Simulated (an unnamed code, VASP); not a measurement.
# Cross-check of SrZrSeO2 between VASP and the unnamed code, part 2 of 2

One calculation is typed for both programs; each brings its own data sets. How far apart do they land? The cell is generated by rule, not measured, and may not be a known phase. The cell is taken from a series of runs on this material, whose earlier steps may have relaxed, scaled, displaced or heated it; both programs get it as it stands.

VASP 6.6.1 and the unnamed code.

So far: The structure; VASP: zone-centre phonons, PBEsol.

### Step 2. VASP: zone-centre phonons, PBEsol (continued)

Level of this step: PBEsol; plane waves and PAW (Sr_sv, Zr_sv, O, Se); invented cell (VASP).

Numbers of over 12 decimals in the logs are rounded to 6 here.

Parts of OUTCAR (step 2):

```text
ion  position               nearest neighbor table
   1  0.000  0.000  0.000-   3 2.38   4 2.38   4 2.38   3 2.38   5 3.16   5 3.16   2 4.13   2 4.13
                             2 4.13   2 4.13   2 4.13   2 4.13   2 4.13   2 4.13
   2  0.500  0.500  0.500-   3 2.53   4 2.53   3 2.53   4 2.53   5 2.66   5 2.66   5 2.66   5 2.66
                             1 4.13   1 4.13   1 4.13   1 4.13   1 4.13   1 4.13   1 4.13   1 4.13
   3  0.500  0.000  0.768-   1 2.38   1 2.38   2 2.53   2 2.53
   4  0.000  0.500  0.232-   1 2.38   1 2.38   2 2.53   2 2.53
   5  0.000  0.000  0.500-   2 2.66   2 2.66   2 2.66   2 2.66   1 3.16   1 3.16

  LATTYP: Found a simple tetragonal cell.
 ALAT       =     3.7582740150
 C/A-ratio  =     1.6831285500

 Subroutine GETGRP returns: Found  8 space group operations
 (whereof  8 operations were pure point group operations)

The static configuration has the point symmetry D_2d.

 Found     84 irreducible k-points:

   k-points           NKPTS =     84   k-points in BZ     NKDIM =     84   number of bands    NBANDS=     26

   dimension x,y,z NGX =    30 NGY =   30 NGZ =   54
   dimension x,y,z NGXF=    60 NGYF=   60 NGZF=  108

   ENCUT  =  600.0 eV  44.10 Ry    6.64 a.u.   7.51  7.51 12.63*2*pi/ulx,y,z

   NELECT =      40.0000    total number of electrons

 k-points in reciprocal lattice and weights: Automatic mesh
   0.00000000  0.00000000  0.00000000       0.002
   0.10000000  0.00000000  0.00000000       0.007
   0.20000000  0.00000000  0.00000000       0.007
   0.30000000  0.00000000  0.00000000       0.007
   0.40000000  0.00000000  0.00000000       0.007
   0.50000000  0.00000000  0.00000000       0.003
   0.10000000  0.10000000  0.00000000       0.007
   0.20000000  0.10000000  0.00000000       0.013
   0.30000000  0.10000000  0.00000000       0.013
[...]
0.30000000  0.10000000  0.50000000       0.013
[...]
POSITION                                       TOTAL-FORCE (eV/Angst)
 -----------------------------------------------------------------------------------
      0.00000      0.00000      0.00000        -0.000000     -0.000000     -0.000000
      1.87914      1.87914      3.16283        -0.000000      0.000000     -0.000000
      1.87914      0.00000      4.85992         0.000000     -0.000000     -0.054396
      0.00000      1.87914      1.46573        -0.000000     -0.000000      0.054396
      0.00000      0.00000      3.16283        -0.000000     -0.000000     -0.000000
 -----------------------------------------------------------------------------------
    total drift:                                0.000000      0.000000      0.000000

 Eigenvectors and eigenvalues of the dynamical matrix
 ----------------------------------------------------

   1 f  =   12.679638 THz    79.668514 2PiTHz  422.947191 cm-1    52.438745 meV
             X         Y         Z           dx          dy          dz
      0.000000  0.000000  0.000000    -0.000000   -0.000000    0.000000
      1.879137  1.879137  3.162829     0.000000    0.000000    0.000000
      1.879137  0.000000  4.859924     0.000000    0.000000    0.707107
      0.000000  1.879137  1.465735     0.000000    0.000000   -0.707107
      0.000000  0.000000  3.162829    -0.000000   -0.000000    0.000000

   2 f  =   12.175312 THz    76.499744 2PiTHz  406.124704 cm-1    50.353023 meV
             X         Y         Z           dx          dy          dz
      0.000000  0.000000  0.000000    -0.001446    0.243769   -0.000000
      1.879137  1.879137  3.162829     0.000054   -0.009114    0.000000
      1.879137  0.000000  4.859924     0.005646   -0.006486    0.000000
      0.000000  1.879137  1.465735     0.000038   -0.952051   -0.000000
      0.000000  0.000000  3.162829    -0.001094    0.184434    0.000000

   3 f  =   12.175312 THz    76.499744 2PiTHz  406.124704 cm-1    50.353023 meV
             X         Y         Z           dx          dy          dz
      0.000000  0.000000  0.000000     0.243769    0.001446    0.000000
      1.879137  1.879137  3.162829    -0.009114   -0.000054    0.000000
      1.879137  0.000000  4.859924    -0.952051   -0.000038    0.000000
      0.000000  1.879137  1.465735    -0.006486   -0.005646   -0.000000
      0.000000  0.000000  3.162829     0.184434    0.001094   -0.000000

   4 f  =   10.079274 THz    63.329948 2PiTHz  336.208398 cm-1    41.684510 meV
             X         Y         Z           dx          dy          dz
      0.000000  0.000000  0.000000    -0.000000    0.000000   -0.210741
      1.879137  1.879137  3.162829    -0.000000    0.000000   -0.150188
      1.879137  0.000000  4.859924     0.000000    0.000000    0.665739
      0.000000  1.879137  1.465735    -0.000000   -0.000000    0.665739
      0.000000  0.000000  3.162829     0.000000   -0.000000   -0.215906

   5 f  =    6.320419 THz    39.712366 2PiTHz  210.826499 cm-1    26.139143 meV
             X         Y         Z           dx          dy          dz
      0.000000  0.000000  0.000000    -0.134250    0.023566    0.000000
      1.879137  1.879137  3.162829    -0.589306    0.103444   -0.000000
      1.879137  0.000000  4.859924     0.119635    0.016685   -0.000000
      0.000000  1.879137  1.465735    -0.095054   -0.021000   -0.000000
      0.000000  0.000000  3.162829     0.762532   -0.133851   -0.000000

   6 f  =    6.320419 THz    39.712366 2PiTHz  210.826499 cm-1    26.139143 meV
             X         Y         Z           dx          dy          dz
      0.000000  0.000000  0.000000     0.023566    0.134250    0.000000
      1.879137  1.879137  3.162829     0.103444    0.589306   -0.000000
      1.879137  0.000000  4.859924    -0.021000    0.095054    0.000000
      0.000000  1.879137  1.465735     0.016685   -0.119635    0.000000
      0.000000  0.000000  3.162829    -0.133851   -0.762532   -0.000000

   7 f  =    6.060355 THz    38.078331 2PiTHz  202.151669 cm-1    25.063601 meV
             X         Y         Z           dx          dy          dz
      0.000000  0.000000  0.000000     0.000000    0.000000   -0.784613
      1.879137  1.879137  3.162829     0.000000    0.000000    0.240968
      1.879137  0.000000  4.859924    -0.000000    0.000000   -0.004381
      0.000000  1.879137  1.465735     0.000000   -0.000000   -0.004381
      0.000000  0.000000  3.162829    -0.000000   -0.000000    0.571208

   8 f  =    3.218716 THz    20.223788 2PiTHz  107.364802 cm-1    13.311533 meV
             X         Y         Z           dx          dy          dz
      0.000000  0.000000  0.000000    -0.784062    0.068590    0.000000
      1.879137  1.879137  3.162829     0.487887   -0.042681   -0.000000
      1.879137  0.000000  4.859924    -0.151287   -0.016345   -0.000000
      0.000000  1.879137  1.465735     0.186847    0.013235   -0.000000
      0.000000  0.000000  3.162829     0.286040   -0.025023    0.000000

   9 f  =    3.218716 THz    20.223788 2PiTHz  107.364802 cm-1    13.311533 meV
             X         Y         Z           dx          dy          dz
      0.000000  0.000000  0.000000     0.068590    0.784062    0.000000
      1.879137  1.879137  3.162829    -0.042681   -0.487887    0.000000
      1.879137  0.000000  4.859924     0.013235   -0.186847    0.000000
      0.000000  1.879137  1.465735    -0.016345    0.151287    0.000000
      0.000000  0.000000  3.162829    -0.025023   -0.286040    0.000000

  10 f  =    2.470127 THz    15.520263 2PiTHz   82.394552 cm-1    10.215618 meV
             X         Y         Z           dx          dy          dz
      0.000000  0.000000  0.000000    -0.000000    0.000000   -0.192796
      1.879137  1.879137  3.162829    -0.000000    0.000000    0.779028
      1.879137  0.000000  4.859924    -0.000000    0.000000   -0.038972
      0.000000  1.879137  1.465735    -0.000000    0.000000   -0.038972
      0.000000  0.000000  3.162829    -0.000000   -0.000000   -0.594061

  11 f/i=    0.004002 THz     0.025146 2PiTHz    0.133497 cm-1     0.016551 meV
             X         Y         Z           dx          dy          dz
      0.000000  0.000000  0.000000    -0.487243   -0.255106    0.000000
      1.879137  1.879137  3.162829    -0.496630   -0.260020    0.000000
      1.879137  0.000000  4.859924    -0.208248   -0.108849    0.000000
      0.000000  1.879137  1.465735    -0.207897   -0.109033    0.000000
      0.000000  0.000000  3.162829    -0.462836   -0.242327    0.000000

  12 f/i=    0.004002 THz     0.025146 2PiTHz    0.133497 cm-1     0.016551 meV
             X         Y         Z           dx          dy          dz
      0.000000  0.000000  0.000000     0.255106   -0.487243    0.000000
      1.879137  1.879137  3.162829     0.260020   -0.496630    0.000000
      1.879137  0.000000  4.859924     0.109033   -0.207897    0.000000
      0.000000  1.879137  1.465735     0.108849   -0.208248    0.000000
      0.000000  0.000000  3.162829     0.242327   -0.462836    0.000000

  13 f/i=    0.006630 THz     0.041656 2PiTHz    0.221146 cm-1     0.027419 meV
             X         Y         Z           dx          dy          dz
      0.000000  0.000000  0.000000     0.000000    0.000000    0.550272
      1.879137  1.879137  3.162829     0.000000    0.000000    0.559012
      1.879137  0.000000  4.859924     0.000000    0.000000    0.235061
      0.000000  1.879137  1.465735     0.000000    0.000000    0.235061
      0.000000  0.000000  3.162829     0.000000    0.000000    0.523640

  14 f/i=    7.648931 THz    48.059654 2PiTHz  255.140890 cm-1    31.633425 meV
             X         Y         Z           dx          dy          dz
      0.000000  0.000000  0.000000     0.007336    0.000586   -0.000000
      1.879137  1.879137  3.162829    -0.295415   -0.023586   -0.000000
      1.879137  0.000000  4.859924    -0.022199    0.075520   -0.000000
      0.000000  1.879137  1.465735     0.945882   -0.001772    0.000000
      0.000000  0.000000  3.162829    -0.105622   -0.008433   -0.000000

  15 f/i=    7.648931 THz    48.059654 2PiTHz  255.140890 cm-1    31.633425 meV
             X         Y         Z           dx          dy          dz
      0.000000  0.000000  0.000000    -0.000586    0.007336   -0.000000
      1.879137  1.879137  3.162829     0.023586   -0.295415   -0.000000
      1.879137  0.000000  4.859924     0.001772    0.945882   -0.000000
      0.000000  1.879137  1.465735    -0.075520   -0.022199    0.000000
      0.000000  0.000000  3.162829     0.008433   -0.105622   -0.000000

 ELASTIC MODULI CONTR FROM IONIC RELAXATION (kBar)
 Direction    XX          YY          ZZ          XY          YZ          ZX
 --------------------------------------------------------------------------------
 XX        -607.8301    600.4033      2.8939      0.0000      0.0000     -0.0000
 YY         600.4033   -607.8301      2.8939      0.0000     -0.0000      0.0000
 ZZ           2.8939      2.8939     -2.2553      0.0000     -0.0000      0.0000
 XY           0.0000      0.0000      0.0000      0.0000      0.0000      0.0000
 YZ           0.0000     -0.0000     -0.0000      0.0000   -436.4584      0.0000
 ZX          -0.0000      0.0000      0.0000      0.0000      0.0000   -398.0378
 --------------------------------------------------------------------------------
```

### Step 3. The unnamed code: zone-centre phonons, PBEsol

The unnamed code runs on its default PAW (the set named soft_2) files.

The same cell, functional, mesh and smearing now go to the unnamed code, which takes its cutoff from its data sets.

input.yaml

```yaml
crystal:
  lattice:
    - [3.758274015, 0.0, 0.0]
    - [0.0, 3.758274015, 0.0]
    - [0.0, 0.0, 6.3256582933]
  atoms:
    - { symbol: Sr, position: [0.0, 0.0, 0.0] }
    - { symbol: Zr, position: [0.5, 0.5, 0.5] }
    - { symbol: O, position: [0.5, 0.0, 0.7682873994] }
    - { symbol: O, position: [0.0, 0.5, 0.2317126006] }
    - { symbol: Se, position: [0.0, 0.0, 0.5] }
kpoints:
  mp_grid: { grid: [10, 10, 6] }
hamiltonian:
  xc: pbesol
scf:
  occupations: { method: methfessel_paxton, width: 0.2 }
output:
  eigenvalues: true
phonons:
  method: dfpt
```

On the command line:

```bash
$ dft run input.yaml --threads 8 --pin off --max-ram 14336MiB --backend cpu --events-out ev --progress --plain --runs-dir out
```

What it wrote:

```text
zone centre: on kpoints.mp_grid the ground state, and the responses unless they are solved on pairs of k-points, stand on 144 of the mesh's 600 k-points, reduced under 4 symmetry operations, with k and −k counted as one. Each operation leaves every solved displacement unchanged or reverses it
Engine: dft, aarch64-unknown-linux-gnu
Pseudopotentials: kind: paw
Pseudopotential: Sr, paw, valence charge 10, recommended cutoff 420 eV (normal), Sr.paw
Pseudopotential: Zr, paw, valence charge 12, recommended cutoff 420 eV (normal), Zr.paw
Pseudopotential: O, paw, valence charge 6, recommended cutoff 420 eV (normal), O.paw
Pseudopotential: Se, paw, valence charge 16, recommended cutoff 420 eV (normal), Se.paw
Functional definition: PBEsol
  exchange = pbesol_x
  correlation = pbesol_c
Crystal: 5 atoms, lattice volume = 89.348 Å³
Basis set: ecut = 420 eV, 1741 PW (Γ), exchange–correlation on 54×54×90 points (8 copies of the dense FFT grid, shifted against one another)
Bands: 30, of which v1, the nominal top of the filled ones, is band 25 counted from 1 (24 counted from 0)
Symmetry: 8 space group operations
k-points: 144 of 600 (irreducible under 4 space group operations, time reversal used)
Non-local potential: Sr, projectors of the file, l = 0: 3, l = 1: 2, l = 2: 2
Non-local potential: Zr, projectors of the file, l = 0: 3, l = 1: 2, l = 2: 2, l = 3: 2
Non-local potential: O, projectors of the file, l = 0: 2, l = 1: 2, l = 2: 1
Non-local potential: Se, projectors of the file, l = 0: 2, l = 1: 2, l = 2: 3, l = 3: 1
PAW form: soft (Blöchl's): semilocal exchange-correlation on the pseudo side does not see the compensation charge
PAW frozen core: Sr, regenerated for the run's functional, and the local potential with it (the file was generated under x = pbe(κ = 0.804, μ = 0.219515), c = pbe(β = 0.066725))
PAW frozen core: Zr, regenerated for the run's functional, and the local potential with it (the file was generated under x = pbe(κ = 0.804, μ = 0.219515), c = pbe(β = 0.066725))
PAW frozen core: O, regenerated for the run's functional, and the local potential with it (the file was generated under x = pbe(κ = 0.804, μ = 0.219515), c = pbe(β = 0.066725))
PAW frozen core: Se, regenerated for the run's functional, and the local potential with it (the file was generated under x = pbe(κ = 0.804, μ = 0.219515), c = pbe(β = 0.066725))
PAW one-centre angular grid: Sr, 110 points (default); XC on 64 Gauss nodes
PAW one-centre angular grid: Zr, 590 points (default); XC on 64 Gauss nodes
PAW one-centre angular grid: O, 110 points (default); XC on 64 Gauss nodes
PAW one-centre angular grid: Se, 590 points (default); XC on 64 Gauss nodes
Initial density: superposition of atomic densities (neutral atoms: chi_scale 0, normalization atom), corrected by the library's trained network
Initial wavefunctions: pseudopotential atomic-orbital guess
Functional: x = pbesol(κ = 0.804, μ = 0.123457), c = pbesol(β = 0.046)
SCF iter   1: F=—  HF=-14170.281473 eV  |F-HF|=—  |Δ(HF+E_count)|=         —  Δρ=1.35e-2  dr2=1.36e-1  ethr=1.77e-3  ⟨swp⟩=6.6  Hψ=20204  notcnv=0
preconditioner: auto → LDOS  [metal: Δε(μ)=0.014 eV  Ē_g=10.512 eV  σ=0.200 eV  W_gap=0.06  n_scr=20 (ndim 8)  ℏωp=21.5 eV  f_vac=0.078  D(μ)=0.80/eV (n_scr^D=2)  β→1.0]
SCF iter   2: F=—  HF=-14170.307303 eV  |F-HF|=—  |Δ(HF+E_count)|=   2.58e-2  S|Δr|=    0.00e0  Δρ=1.84e-2  dr2=2.96e-1  ethr=2.72e-4  ⟨swp⟩=2.0  Hψ=8306  notcnv=0
SCF iter   3: F=—  HF=-14170.257050 eV  |F-HF|=—  |Δ(HF+E_count)|=   5.03e-2  S|Δr|=    0.00e0  Δρ=2.99e-3  dr2=6.99e-3  ethr=2.72e-4  ⟨swp⟩=2.0  Hψ=5621  notcnv=0
SCF iter   4: F=—  HF=-14170.255939 eV  |F-HF|=—  |Δ(HF+E_count)|=   1.11e-3  S|Δr|=    0.00e0  Δρ=2.44e-4  dr2=7.72e-5  ethr=1.40e-5  ⟨swp⟩=2.0  Hψ=5483  notcnv=0
SCF iter   5: F=—  HF=-14170.255950 eV  |F-HF|=—  |Δ(HF+E_count)|=   1.15e-5  S|Δr|=    0.00e0  Δρ=5.62e-5  dr2=3.18e-6  ethr=1.54e-7  ⟨swp⟩=2.8  Hψ=7826  notcnv=0
SCF iter   6: F=—  HF=-14170.255950 eV  |F-HF|=—  |Δ(HF+E_count)|=   8.22e-7  S|Δr|=    0.00e0  Δρ=1.19e-5  dr2=1.30e-7  ethr=6.36e-9  ⟨swp⟩=2.0  Hψ=7834  notcnv=0
SCF iter   7: F=—  HF=-14170.255950 eV  |F-HF|=—  |Δ(HF+E_count)|=   9.94e-8  S|Δr|=    0.00e0  Δρ=2.90e-6  dr2=6.93e-9  ethr=2.60e-10  ⟨swp⟩=2.0  Hψ=7789  notcnv=0
SCF iter   8: F=—  HF=-14170.255950 eV  |F-HF|=—  |Δ(HF+E_count)|=   7.48e-9  S|Δr|=    0.00e0  Δρ=6.25e-7  dr2=2.35e-10  ethr=1.39e-11  ⟨swp⟩=2.0  Hψ=7721  notcnv=0
SCF iter   9: F=—  HF=-14170.255950 eV  |F-HF|=—  |Δ(HF+E_count)|=  1.11e-10  S|Δr|=    0.00e0  Δρ=1.46e-7  dr2=4.27e-11  ethr=1.00e-12  ⟨swp⟩=2.0  Hψ=7789  notcnv=0
SCF iter  10: F=-14170.255950 eV  HF=-14170.255950 eV  |F-HF|=3.64e-12  |Δ(HF+E_count)|=  1.82e-12  S|Δr|=    0.00e0  Δρ=3.87e-8  dr2=1.22e-12  ethr=1.00e-12  ⟨swp⟩=6.3  Hψ=21197  notcnv=0
SCF 1 converged in 10 iterations: F = -14170.255950 eV  dr2 = 1.22e-12
  greatest PAW one-centre occupation: 1.000 electrons in one spin orbital (limit 2), on the Se atom at site 4 (counted from 0), in its partial waves of l = 2
DFPT response loops at Γ: preconditioner auto → Kerker (q_TF=auto, 2.477 Å⁻¹) (partly filled bands, converged f_vac=0.073); β = 1.00, the filter's whole step (`scf.mixing.beta` (0.50) is not read by the response loops under this deck's `scf.mixing.preconditioner`; to damp them name `kerker` or `kerker_dos`, under which they read `scf.mixing.beta`, and type it under 1.00, their step now; both keys bind the ground state too); Broyden in place of MSR1
SCF converged after 10 iterations
Stability not checked: this state was not tested for a lower state beside it, because cold or Methfessel-Paxton smearing, or corrected tetrahedra, fill the levels in a way that the test cannot read (fill_not_monotonic; see scf.lower_state_search)
Free energy (F): -14170.255950 eV
Harris-Foulkes:  -14170.255950 eV  (|F-HF|=3.64e-12)
Internal energy: -14170.256699 eV  (E = F + TS)
E sigma→0 (E₀):  -14170.256137 eV
Entropy (-TS):   0.000750 eV (0.150 meV/atom)
Fermi energy:    11.018027 eV
--- Per-component energies (eV) ---
  E_band       = -542.303038
  E_kinetic    = 1048.401257
  E_local      = -4964.696563  (includes V_loc(G=0)·N_el)
  E_nonlocal   = -212.371512
  E_hartree    = 2100.617553
  E_xc         = -584.302724
  E_vxc        = -641.083757  (∫ρ·V_xc dr)
  E_paw        = -7714.918118  (= ΣΔE_a)
  E_vpaw       = 26.208207  (= ΣTr[D̂ρ^β])
  E_aug_tail   = 0.004218  (compensation charges beyond the density's cutoff)
  E_ewald      = -3844.369905
  E_core_change = 1.379094  (= ΣΔE_core)
  E_smearing   = 0.000750  (= −TS)
  E_closure    = 0.000000  (closes the sum)
  Σ components = -14170.255950   (vs F -14170.255950, Δ=0.00e0)
--- Band table (eV; the first three rows and the last of 144) ---
  k-point 0: bands = [... 21 lower, 7.2610, 7.7340, 9.8228, 9.8228, 10.6898, 10.8451, 11.5878, 12.6656, ... 1 higher]
  k-point 1: bands = [... 21 lower, 7.2477, 7.7273, 9.8151, 9.8151, 10.6022, 10.8459, 11.6865, 12.6967, ... 1 higher]
  k-point 2: bands = [... 21 lower, 7.2609, 7.6424, 9.8002, 9.8002, 10.6812, 10.8476, 11.5414, 12.9086, ... 1 higher]
  k-point 143: bands = [... 21 lower, 8.0853, 8.0853, 8.6044, 11.3294, 12.1018, 12.3874, 12.3874, 12.7067, ... 1 higher]
--- Phonons (Γ-DFPT): 9 representative perturbations + reference, on 144 of 600 k-points (Σ response iterations 30) ---
  k mesh reduced under 4 symmetry operations, with k and −k counted as one. Each operation leaves every solved displacement unchanged or reverses it
  ASR residual: 4.790e-5 → 0.000e0 eV/Å²; symmetrization residual: 3.125e-6 eV/Å²
  ASR residual per site (eV/Å²): 4.79e-5 1.88e-5 9.88e-6 9.88e-6 6.69e-6
  Γ frequencies (cm⁻¹): -255.40 -255.40 0.00 0.00 0.00 81.99 107.26 107.26 199.25 208.63 208.63 330.62 398.82 398.82 419.57
  non-analytic LO–TO correction: not included (Born effective charges unavailable; polar crystals: no LO–TO splitting at Γ)
```

The job ended after 52 s (8 threads of Arm Neoverse V2, shared host; peak memory 1.7 GiB).

Reading the cycles: dr2 is the Hartree energy of the density residual (eV), the measure of convergence; HF is the Harris–Foulkes estimate of the energy, which meets the free energy F at convergence.

### Step 4. Comparison

Known differences besides the potentials themselves: the data sets hold 50 valence electrons in the unnamed code (on its default PAW (the set named soft_2) files) and 40 in VASP; the cutoff is 420 eV in the unnamed code and 600 eV in VASP; the unnamed code makes its cores anew for this functional, VASP keeps those of its PBE data sets. Total energies have different zeros and are not compared.

Compared:

| quantity | unnamed code | VASP | difference |
| --- | --- | --- | --- |
| optical mode 1 to 2 (imaginary, printed as negative) (cm⁻¹) | -255.4 | -255.1 | -0.3 |
| optical mode 3 (cm⁻¹) | 82.0 | 82.4 | -0.49 % |
| optical mode 4 to 5 (cm⁻¹) | 107.3 | 107.4 | -0.10 % |
| optical mode 6 (cm⁻¹) | 199.2 | 202.2 | -1.44 % |
| optical mode 7 to 8 (cm⁻¹) | 208.6 | 210.8 | -1.04 % |
| optical mode 9 (cm⁻¹) | 330.6 | 336.2 | -1.66 % |
| optical mode 10 to 11 (cm⁻¹) | 398.8 | 406.1 | -1.80 % |
| optical mode 12 (cm⁻¹) | 419.6 | 422.9 | -0.80 % |

Modes are paired by rising frequency, not by their patterns, so a pair may set unlike modes beside each other; they are those without the splitting of longitudinal modes.

### Step 5. What came out

- r.m.s. difference of the optical zone-centre modes, each program's sorted by frequency (zone-centre phonons, PBEsol): 3.7 cm⁻¹
- difference in optical mode 10 to 11 (zone-centre phonons, PBEsol): -1.8 %

In words: The r.m.s. difference of the optical zone-centre modes, each program's sorted by frequency is 3.7 cm⁻¹ (zone-centre phonons, PBEsol). The data sets hold unlike numbers of valence electrons (50 in the unnamed code and 40 in VASP), so part of the differences may come from the potentials. Among the rows given in per cent, the largest difference of the zone-centre phonons, PBEsol pair is in optical mode 10 to 11, -1.8 %. Such differences can come from data sets, numerical settings and the points named under the comparisons, not from the functional's error against experiment.

[Lines on the potential files, build, host, timing and source positions are cut from VASP's logs without a mark.]

[Logs are printed without paths, hosts, clocks, repeated set-up lines and the standing remarks that a program may print on its own settings, such as how far it seeks lower states.]

[Hosts, paths, dates, database ids (printed as entryN), source tags and the programs' standing remarks are cut or masked in the printed files.]

[VASP runs that did not converge can be left out without a line of their own.]
